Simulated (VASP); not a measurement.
# NdAg3Sb2 (P6/mmm) in VASP: further runs

NdAg3Sb2 is run at these levels: PBE; tasks: relaxation of cell and atoms, single point.

Program: VASP 6.6.1. These are calculated values, not measurements. Logs are shortened: lines on timing, memory, paths and dates and some standing lists are left out, and cuts for length are marked.

### 1 The cell of the first run

The structure is hexagonal, space group P6/mmm (No. 191). The conventional cell has a = 4.169 Å, b = 4.169 Å, c = 9.955 Å, α = 90.00°, β = 90.00°, γ = 120.00°. Within 3.2 Å of Nd (site symmetry 6/mmm) lie 2 Ag at 2.40 Å and 6 Sb at 2.41 Å. Within 3.2 Å of Ag (site symmetry 6mm) lie 1 Nd at 2.40 Å and 1 Ag at 2.58 Å. Within 3.4 Å of Ag (site symmetry 6/mmm) lie 2 Ag at 2.58 Å. Within 3.2 Å of Sb (site symmetry -6m2) lie 3 Nd at 2.41 Å and 3 Sb at 2.41 Å.

The cell was generated, and may not be a known phase.

### 2 Relaxation of cell and atoms, PBE

INCAR reads:

```
SYSTEM = NdAg3Sb2
PREC = Accurate
ENCUT = 500
EDIFF = 1E-7
ISMEAR = 0
SIGMA = 0.1
LREAL = .FALSE.
LASPH = .TRUE.
NELM = 200
ALGO = Normal
ISIF = 3
LWAVE = .FALSE.
LCHARG = .FALSE.
GGA = PE
IBRION = 2
NSW = 90
EDIFFG = -0.04
GGA_COMPAT = .FALSE.
NELMIN = 4
LMAXMIX = 6
```

KPOINTS reads:

```
Automatic mesh
0
G
  6 6 2
  0 0 0
```

POSCAR reads:

```
NdAg3Sb2
1.0
    4.1687787800      0.0000000000      0.0000000000
   -2.0843893900      3.6102683300      0.0000000000
    0.0000000000      0.0000000000      9.9546204100
Nd Ag Sb
1 3 2
Direct
    0.0000000000      0.0000000000      0.5000000000
    0.0000000000      0.0000000000      0.2588155100
    0.0000000000      0.0000000000      0.7411844900
    0.0000000000      0.0000000000      0.0000000000
    0.3333333300      0.6666666700      0.5000000000
    0.6666666700      0.3333333300      0.5000000000
```

Potentials or basis: VASP PAW PBE potentials, release 64 (Nd_3, Ag, Sb), 4f in core.

Started as:

```console
$ cat potpaw_PBE.64/Nd_3/POTCAR potpaw_PBE.64/Ag/POTCAR potpaw_PBE.64/Sb/POTCAR > POTCAR
$ mpirun -np 1 vasp_std > vasp.out
```

OUTCAR:

```text
SYSTEM = NdAg3Sb2
   PREC = Accurate
   ENCUT = 500
   EDIFF = 1E-7
   ISMEAR = 0
   LREAL = .FALSE.
   LASPH = .TRUE.
   NELM = 200
   ISIF = 3
   GGA = PE
   IBRION = 2
   NSW = 90
   EDIFFG = -0.04
   NELMIN = 4

 ion  position               nearest neighbor table
   1  0.000  0.000  0.500-   2 2.40   3 2.40   5 2.41   6 2.41   6 2.41   5 2.41   6 2.41   5 2.41

   2  0.000  0.000  0.259-   1 2.40   4 2.58   5 3.40   6 3.40   6 3.40   5 3.40   6 3.40   5 3.40

   3  0.000  0.000  0.741-   1 2.40   4 2.58   5 3.40   6 3.40   6 3.40   5 3.40   6 3.40   5 3.40

   4  0.000  0.000  0.000-   2 2.58   3 2.58
   5  0.333  0.667  0.500-   1 2.41   6 2.41   6 2.41   1 2.41   1 2.41   6 2.41   3 3.40   2 3.40
                             3 3.40   2 3.40   3 3.40   2 3.40
   6  0.667  0.333  0.500-   1 2.41   5 2.41   5 2.41   1 2.41   1 2.41   5 2.41   3 3.40   2 3.40
                             2 3.40   3 3.40   2 3.40   3 3.40

  LATTYP: Found a hexagonal cell.
 ALAT       =     4.1687787800
 C/A-ratio  =     2.3878984555

  Lattice vectors:

 A1 = (   4.1687787800,   0.0000000000,   0.0000000000)
 A2 = (  -2.0843893900,   3.6102683300,   0.0000000000)
 A3 = (   0.0000000000,   0.0000000000,   9.9546204100)

Analysis of symmetry for initial positions (statically):
=====================================================================
 Subroutine PRICEL returns:
 Original cell was already a primitive cell.

 Routine SETGRP: Setting up the symmetry group for a
 hexagonal supercell.

 Subroutine GETGRP returns: Found 24 space group operations
 (whereof 24 operations were pure point group operations)
 out of a pool of 24 trial point group operations.

The static configuration has the point symmetry D_6h.

Analysis of symmetry for dynamics (positions and initial velocities):
=====================================================================
 Subroutine PRICEL returns:
 Original cell was already a primitive cell.

 Routine SETGRP: Setting up the symmetry group for a
 hexagonal supercell.

 Subroutine GETGRP returns: Found 24 space group operations
 (whereof 24 operations were pure point group operations)
 out of a pool of 24 trial point group operations.

The dynamic configuration has the point symmetry D_6h.

 Subroutine INISYM returns: Found 24 space group operations
 (whereof 24 operations are pure point group operations),
 and found     1 'primitive' translations

----------------------------------------------------------------------------------------

                                     Primitive cell

  volume of cell :     149.8211

  direct lattice vectors                    reciprocal lattice vectors
     4.168778780  0.000000000  0.000000000     0.239878404  0.138493861  0.000000000
    -2.084389390  3.610268330  0.000000000     0.000000000  0.276987722  0.000000000
     0.000000000  0.000000000  9.954620410     0.000000000  0.000000000  0.100455865

  length of vectors
     4.168778780  4.168778783  9.954620410     0.276987722  0.276987722  0.100455865

  position of ions in fractional coordinates (direct lattice)
     0.000000000  0.000000000  0.500000000
     0.000000000  0.000000000  0.258815510
     0.000000000  0.000000000  0.741184490
     0.000000000  0.000000000  0.000000000
     0.333333330  0.666666670  0.500000000
     0.666666670  0.333333330  0.500000000

  ion indices of the primitive-cell ions
   primitive index   ion index
                 1           1
                 2           2
                 3           3
                 4           4
                 5           5
                 6           6

----------------------------------------------------------------------------------------

 KPOINTS: Automatic mesh

Automatic generation of k-mesh.
 Grid dimensions read from file:
 generate k-points for:    6    6    2

 Generating k-lattice:

  Cartesian coordinates                     Fractional coordinates (reciprocal lattice)
     0.039979734  0.023082310  0.000000000     0.166666667  0.000000000  0.000000000
     0.000000000  0.046164620  0.000000000     0.000000000  0.166666667  0.000000000
     0.000000000  0.000000000  0.050227932     0.000000000  0.000000000  0.500000000

  Length of vectors
     0.046164620  0.046164620  0.050227932

  Shift w.r.t. Gamma in fractional coordinates (k-lattice)
     0.000000000  0.000000000  0.000000000

 Subroutine IBZKPT returns following result:
 ===========================================

 Found     14 irreducible k-points:

 Following reciprocal coordinates:
            Coordinates               Weight
  0.000000  0.000000  0.000000      1.000000
  0.166667 -0.000000  0.000000      6.000000
  0.333333 -0.000000  0.000000      6.000000
  0.500000 -0.000000  0.000000      3.000000
  0.166667  0.166667  0.000000      6.000000
  0.333333  0.166667  0.000000     12.000000
  0.333333  0.333333  0.000000      2.000000
  0.000000  0.000000  0.500000      1.000000
  0.166667 -0.000000  0.500000      6.000000
  0.333333 -0.000000  0.500000      6.000000
  0.500000 -0.000000  0.500000      3.000000
  0.166667  0.166667  0.500000      6.000000
  0.333333  0.166667  0.500000     12.000000
  0.333333  0.333333  0.500000      2.000000
   k-points           NKPTS =     14   k-points in BZ     NKDIM =     14   number of bands    NBANDS=     32
   number of dos      NEDOS =    301   number of ions     NIONS =      6
   total plane-waves  NPLWV =  72000
   dimension x,y,z NGX =    30 NGY =   30 NGZ =   80
   dimension x,y,z NGXF=    60 NGYF=   60 NGZF=  160
   ions per type =               1   3   2
   NGX,Y,Z   is equivalent  to a cutoff of  11.96, 11.96, 13.36 a.u.
   NGXF,Y,Z  is equivalent  to a cutoff of  23.93, 23.93, 26.72 a.u.
 SYSTEM =  NdAg3Sb2
   PREC   = accura    normal or accurate (medium, high low for compatibility)
   ISTART =      0    job   : 0-new  1-cont  2-samecut
   ICHARG =      2    charge: 1-file 2-atom 10-const
   ISPIN  =      1    spin polarized calculation?
   LNONCOLLINEAR =      F non collinear calculations
   LSORBIT =      F    spin-orbit coupling
   LASPH  =      T    aspherical Exc in radial PAW
   ENCUT  =  500.0 eV  36.75 Ry    6.06 a.u.   7.60  7.60 18.15*2*pi/ulx,y,z
   NELM   =    200;   NELMIN=  4; NELMDL= -5     # of ELM steps
   EDIFF  = 0.1E-06   stopping-criterion for ELM
   LREAL  =      F    real-space projection
   EDIFFG = -.4E-01   stopping-criterion for IOM
   NSW    =     90    number of steps for IOM
   IBRION =      2    ionic relax: 0-MD 1-quasi-New 2-CG
   NFREE  =      1    steps in history (QN), initial steepest desc. (CG)
   ISIF   =      3    stress and relaxation
   ISYM   =      2    0-nonsym 1-usesym 2-fastsym
   POTIM  = 0.5000    time-step for ionic-motion
   TEBEG  =    0.0;   TEEND  =   0.0 temperature during run
   PSTRESS=    0.0 pullay stress
   NELECT =      54.0000    total number of electrons
   NUPDOWN=      -1.0000    fix difference up-down
   EMIN   =  10.00;   EMAX   =-10.00  energy-range for DOS
   EFERMI =   0.00;   METHOD = LEGACY
   ISMEAR =     0;   SIGMA  =   0.10  broadening in eV -4-tet -1-fermi 0-gaus
   EFERMI_NEDOS =   21; number of points for ismear=-14 and -15
   IALGO  =     38    algorithm
   IMIX   =      4    mixing-type and parameters
     AMIX     =   0.40;   BMIX     =  1.00
     AMIX_MAG =   1.60;   BMIX_MAG =  1.00
  volume/ion in A,a.u.               =      24.97       168.51
  Fermi-wavevector in a.u.,A,eV,Ry     =   1.165060  2.201645 18.468079  1.357366
  Thomas-Fermi vector in A             =   2.301591
   LORBIT       =      0    0 simple, 1 ext, 2 COOP (PROOUT), +10 PAW based schemes
   GGA     = PE    functional components
   LHFCALC =     F    Hartree Fock is set to
   AEXX    =    0.0000 exact exchange contribution
   IVDW    =     0    specifies the selected vdW correction
   LEPSILON=     F    determine dielectric tensor
   LRPA    =     F    only Hartree local field effects (RPA)
 conjugate gradient relaxation of ions
 non-spin polarized calculation
 Gauss-broadening in eV      SIGMA  =   0.10
  energy-cutoff  :      500.00
  volume of cell :      149.82
 maximum number of plane-waves:      3852
   NGX = 15   NGY = 15   NGZ = 37

--------------------------------------- Ionic step        1  -------------------------------------------

 number of electron      53.9999985 magnetization

 Free energy of the ion-electron system (eV)
  ---------------------------------------------------
  ext. energy  EPLUGINS =         0.00000000
  ---------------------------------------------------
  free energy    TOTEN  =         3.09280387 eV

  energy without entropy =        3.12439090  energy(sigma->0) =        3.10859739

 E-fermi :   6.0482     XC(G=0):  -9.6797

 val. band max:        6.0302277746   @ k =   0.3333   0.1667   0.0000
 cond. band min:       6.0487960916   @ k =   0.3333   0.1667   0.0000
 fundamental gap:      0.0185683170
 Fermi energy:         6.0482057058

 k-point     1 :       0.0000    0.0000    0.0000
  band No.  band energies     occupation
      1     -32.2714      2.00000
      2     -14.5631      2.00000
      3     -14.5631      2.00000
      4     -13.8792      2.00000
      5      -9.1384      2.00000
      6      -2.5445      2.00000
[... 501 lines left out ...]
 POSITION                                       TOTAL-FORCE (eV/Angst)
 -----------------------------------------------------------------------------------
      0.00000      0.00000      4.97731        -0.000000      0.000000      0.000000
      0.00000      0.00000      2.57641        -0.000000      0.000000     -4.210831
      0.00000      0.00000      7.37821        -0.000000     -0.000000      4.210831
      0.00000      0.00000      0.00000        -0.000000      0.000000      0.000000
     -0.00000      2.40685      4.97731         0.000000      0.000000      0.000000
      2.08439      1.20342      4.97731        -0.000000      0.000000      0.000000
 -----------------------------------------------------------------------------------
    total drift:                                0.000000     -0.000000      0.000000

  FREE ENERGIE OF THE ION-ELECTRON SYSTEM (eV)
  ---------------------------------------------------
  free  energy   TOTEN  =         3.0928038723 eV

  energy  without entropy=        3.1243909007  energy(sigma->0) =        3.10859739

--------------------------------------- Ionic step        2  -------------------------------------------

 number of electron      54.0000074 magnetization

 E-fermi :  -1.5690     XC(G=0):  -5.0491

 val. band max:       -1.5865116544   @ k =   0.3333   0.1667   0.5000
 cond. band min:      -1.5413040315   @ k =   0.1667   0.1667   0.0000
 fundamental gap:      0.0452076229
 Fermi energy:        -1.5689620698

 k-point     1 :       0.0000    0.0000    0.0000
  band No.  band energies     occupation
      1     -41.2438      2.00000
      2     -22.2232      2.00000
      3     -22.2232      2.00000
      4     -22.1747      2.00000
      5     -10.0365      2.00000
      6      -9.2004      2.00000
[... 741 lines left out ...]
 POSITION                                       TOTAL-FORCE (eV/Angst)
 -----------------------------------------------------------------------------------
      5.55931      0.00000      5.63350        -0.000000     -0.000000      0.000000
      2.77965      4.81450      2.69078        -0.000000     -0.000000     -0.177268
      5.55931      0.00000      8.57623        -0.000000     -0.000000      0.177268
      5.55931      0.00000     11.26700        -0.000000     -0.000000      0.000000
     -0.00000      3.20967      5.63350         0.000000     -0.000000      0.000000
      2.77965      1.60483      5.63350        -0.000000      0.000000      0.000000
 -----------------------------------------------------------------------------------
    total drift:                               -0.000000      0.000000     -0.000000

  FREE ENERGIE OF THE ION-ELECTRON SYSTEM (eV)
  ---------------------------------------------------
  free  energy   TOTEN  =       -17.0358967370 eV

  energy  without entropy=      -17.0065162214  energy(sigma->0) =      -17.02120648

--------------------------------------- Ionic step        9  -------------------------------------------

 number of electron      54.0000020 magnetization

 Free energy of the ion-electron system (eV)
  ---------------------------------------------------
  ext. energy  EPLUGINS =         0.00000000
  ---------------------------------------------------
  free energy    TOTEN  =       -17.04092458 eV

  energy without entropy =      -17.01139799  energy(sigma->0) =      -17.02616128

 E-fermi :   0.6517     XC(G=0):  -6.7422

 val. band max:        0.6407089646   @ k =   0.0000   0.0000   0.0000
 cond. band min:       0.6556313170   @ k =   0.3333   0.1667   0.0000
 fundamental gap:      0.0149223524
 Fermi energy:         0.6517068627

 k-point     1 :       0.0000    0.0000    0.0000
  band No.  band energies     occupation
      1     -37.3470      2.00000
      2     -18.6139      2.00000
      3     -18.5068      2.00000
      4     -18.5068      2.00000
      5      -9.6347      2.00000
      6      -6.1162      2.00000
[... 501 lines left out ...]
 POSITION                                       TOTAL-FORCE (eV/Angst)
 -----------------------------------------------------------------------------------
     -0.00000      0.00000      5.60520         0.000000     -0.000000      0.000000
     -0.00000      0.00000      2.65596         0.000000     -0.000000     -0.035316
     -0.00000      0.00000      8.55445         0.000000      0.000000      0.035316
     -0.00000      0.00000     -0.00000         0.000000      0.000000      0.000000
     -0.00000      3.21840      5.60520        -0.000000      0.000000      0.000000
      2.78722      1.60920      5.60520         0.000000     -0.000000      0.000000
 -----------------------------------------------------------------------------------
    total drift:                                0.000000      0.000000     -0.000000

  FREE ENERGIE OF THE ION-ELECTRON SYSTEM (eV)
  ---------------------------------------------------
  free  energy   TOTEN  =       -17.0409245801 eV

  energy  without entropy=      -17.0113979852  energy(sigma->0) =      -17.02616128

 reached required accuracy - stopping structural energy minimisation
```

Run time: 8.1 min. Hardware: 1 thread of Intel Xeon Platinum 8488C (Sapphire Rapids), shared host; peak memory 0.3 GiB.

Results:

* Free energy: -17.0409 eV
* Relaxed volume: 50.28 Å³/atom
* Relaxed cell: a = 5.574 Å, b = 5.574 Å, c = 11.210 Å, α = 90.00°, β = 90.00°, γ = 120.00°
* Space group after relaxing (to 0.1 Å): P6/mmm (No. 191)
* Energy gained by relaxing: 3355.6 meV/atom
* Ionic steps: 9
* Pressure after relaxing: 0.0 GPa
* Largest force after relaxing: 0.035 eV/Å
* Band gap on the k mesh: zero (bands 27 and 28 overlap by 1.58 eV)

Forces in eV/Å, atoms in the order of the input:
```
Nd   0.000  0.000  0.000
Ag   0.000  0.000 -0.035
Ag   0.000  0.000  0.035
Ag   0.000  0.000  0.000
Sb   0.000  0.000  0.000
Sb   0.000  0.000  0.000
```

Step by step:
| step | energy change (eV) | largest force (eV/Å) | pressure (GPa) | volume (Å³) |
| --- | --- | --- | --- | --- |
| 1 | 0.0000 | 4.2108 | 70.80 | 149.82 |
| 2 | -13.0609 | 0.1099 | -8.86 | 520.23 |
| 3 | -20.0253 | 0.7134 | -0.19 | 303.99 |
| 4 | -20.0302 | 0.7343 | 0.04 | 300.24 |
| 5 | -20.0292 | 0.7551 | 0.27 | 296.59 |
| 6 | -20.0891 | 0.5114 | 0.10 | 298.93 |
| 7 | -20.1111 | 0.3113 | -0.03 | 301.42 |
| 8 | -20.1287 | 0.1773 | -0.04 | 301.56 |
| 9 | -20.1337 | 0.0353 | -0.03 | 301.68 |

Final structure:
```yaml
crystal:
  lattice:
    - [5.57443, 0.00000, 0.00000]
    - [-2.78722, 4.82760, 0.00000]
    - [0.00000, 0.00000, 11.21041]
  atoms:
    - { symbol: Nd, position: [0.00000, 0.00000, 0.50000] }
    - { symbol: Ag, position: [0.00000, 0.00000, 0.23692] }
    - { symbol: Ag, position: [0.00000, 0.00000, 0.76308] }
    - { symbol: Ag, position: [0.00000, 0.00000, 0.00000] }
    - { symbol: Sb, position: [0.33333, 0.66667, 0.50000] }
    - { symbol: Sb, position: [0.66667, 0.33333, 0.50000] }
```

Caveat: the volume moved by over 15 % at a fixed basis, so the end points are rough; spin-orbit coupling is left out, which moves the levels of the heavy elements; the 4f electrons are frozen in the core, so they carry no moment and show no levels. Spin polarisation is off, so any magnetic state and its effect on volume and gap are missing.

### 3 Single point, PBE

This run uses another cell than the first one, of 50.27 Å³/atom.

INCAR reads:

```
PREC = Accurate
ENCUT = 500
EDIFF = 1E-6
ISMEAR = 0
SIGMA = 0.1
LREAL = F
LASPH = T
NELM = 200
ALGO = Normal
ISIF = 2
LWAVE = F
LCHARG = F
GGA = PE
NBANDS = 36
GGA_COMPAT = F
LMAXMIX = 6
```

KPOINTS reads:

```
regular mesh
0
Gamma
  12 12 4
```

POSCAR reads:

```
NdAg3Sb2
1.0
    5.5661731042      0.0000000000      0.0000000000
   -2.7830865521      4.8204473101      0.0000000000
    0.0000000000      0.0000000000     11.2402020400
Nd Ag Sb
1 3 2
Direct
    0.0000000000      0.0000000000      0.5000000000
    0.0000000000      0.0000000000      0.2365689024
    0.0000000000      0.0000000000      0.7634310976
    0.0000000000      0.0000000000      0.0000000000
    0.3333333333      0.6666666667      0.5000000000
    0.6666666667      0.3333333333      0.5000000000
```

Potentials or basis: VASP PAW PBE potentials, release 64 (Nd_3, Ag, Sb), 4f in core.

Started as:

```console
$ cat potpaw_PBE.64/Nd_3/POTCAR potpaw_PBE.64/Ag/POTCAR potpaw_PBE.64/Sb/POTCAR > POTCAR
$ mpirun -np 1 vasp_std > vasp.out
```

Run time: 7.2 min. Hardware: 1 thread of Intel Xeon Platinum 8488C (Sapphire Rapids), shared host; peak memory 0.75 GiB.

Results (log left out):

* Free energy: -17.2226 eV
* Pressure: 0.0 GPa
* Largest force: 0.021 eV/Å
* Band gap on the k mesh: zero (bands 27 and 28 overlap by 1.59 eV)

Forces on the atoms (eV/Å):
```
Nd   0.000  0.000  0.000
Ag   0.000  0.000 -0.021
Ag   0.000  0.000  0.021
Ag   0.000  0.000  0.000
Sb   0.000  0.000  0.000
Sb   0.000  0.000  0.000
```

Levels at points of the mesh, in eV from the Fermi level:
```csv
k point,band 23,band 24,band 25,band 26,band 27,band 28,band 29,band 30,band 31,band 32
"(0.00, 0.00, 0.00)",-2.53,-2.28,-1.54,0.12,0.35,1.10,1.10,1.38,1.82,1.82
"(0.50, 0.00, 0.00)",-2.35,-1.46,-0.96,-0.64,-0.01,0.47,0.55,1.53,1.73,2.33
"(0.00, 0.00, 0.50)",-2.52,-2.22,-1.08,-0.96,1.11,1.11,1.38,1.76,1.76,2.12
"(0.50, 0.00, 0.50)",-2.35,-1.54,-1.04,-0.54,-0.05,-0.01,1.46,1.75,2.11,2.38
```

Caveat: spin-orbit coupling is left out, which moves the levels of the heavy elements; the 4f electrons are frozen in the core, so they carry no moment and show no levels. Spin polarisation is off, so any magnetic state and its effect on volume and gap are missing.
